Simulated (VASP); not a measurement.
A convergence study with VASP on MgI2 (atoms displaced from the space group 164 structure): a few settings are varied, all else stays as given below, so the limit is that of these other settings. The cell's lengths are 1 % over those of the tabulated start and one atom is moved, so it is off equilibrium.

```
CELL_PARAMETERS angstrom
      2.09575    -3.62995     0.00000
      2.09575     3.62995     0.00000
      0.00000     0.00000     6.92860
ATOMIC_POSITIONS crystal
  Mg 0.00000 0.00000 0.00000
  I  0.33333 0.66667 0.24200
  I  0.68112 0.34779 0.75800
```

Computed with PBE GGA, VASP's PBE PAW potentials (set 64) (plane waves; VASP). The last row used: LREAL = Auto, 600 eV cut-off, 5×5×3 Γ-centred mesh, Gaussian smearing of 0.050 eV, potentials Mg I.

```tsv
setting	E (eV/atom)	pressure (GPa)	largest force (eV/Å)	plane waves
ENCUT = 300, LREAL = .FALSE., PREC = Normal	-2.5678	0.41	0.119	1262
ENCUT = 400, LREAL = .FALSE., PREC = Normal	-2.5678	0.41	0.120	1921
ENCUT = 500, LREAL = .FALSE., PREC = Normal	-2.5679	0.42	0.120	2695
ENCUT = 600, LREAL = .FALSE., PREC = Normal	-2.5679	0.42	0.120	3550
ENCUT = 500, LREAL = .FALSE., PREC = Accurate	-2.5679	0.42	0.120	2695
ENCUT = 600, LREAL = .FALSE., PREC = Accurate	-2.5679	0.42	0.120	3550
ENCUT = 300, LREAL = Auto, PREC = Normal	-2.5674	0.45	0.106	1262
ENCUT = 400, LREAL = Auto, PREC = Normal	-2.5680	0.42	0.121	1921
ENCUT = 500, LREAL = Auto, PREC = Normal	-2.5690	0.42	0.122	2695
ENCUT = 600, LREAL = Auto, PREC = Normal	-2.5684	0.40	0.127	3550
ENCUT = 300, LREAL = Auto, PREC = Accurate	-2.5678	0.41	[?]	1262
ENCUT = 400, LREAL = Auto, PREC = Accurate	-2.5680	0.41	0.120	1921
ENCUT = 500, LREAL = Auto, PREC = Accurate	[?]	[?]	0.119	2695
ENCUT = 600, LREAL = Auto, PREC = Accurate	-2.5683	0.42	0.113	3550
```

With LREAL = .FALSE. the values hardly move with the cut-off; with LREAL = Auto the real-space projection adds a small, irregular error.

Question: Some entries are withheld; estimate them, to within the scatter of the LREAL = Auto rows.

Answer: 
- ENCUT = 300, LREAL = Auto, PREC = Accurate, largest force (eV/Å): 0.116
- ENCUT = 500, LREAL = Auto, PREC = Accurate, E (eV/atom): -2.5685
- ENCUT = 500, LREAL = Auto, PREC = Accurate, pressure (GPa): 0.43

Left out are rungs that failed or repeat a setting and relaxations that didn't move; long series are thinned to 24 rows.

The compound is MgI2 in the 1T layered structure. The cell was not relaxed at this level, it is distorted from the ideal structure.
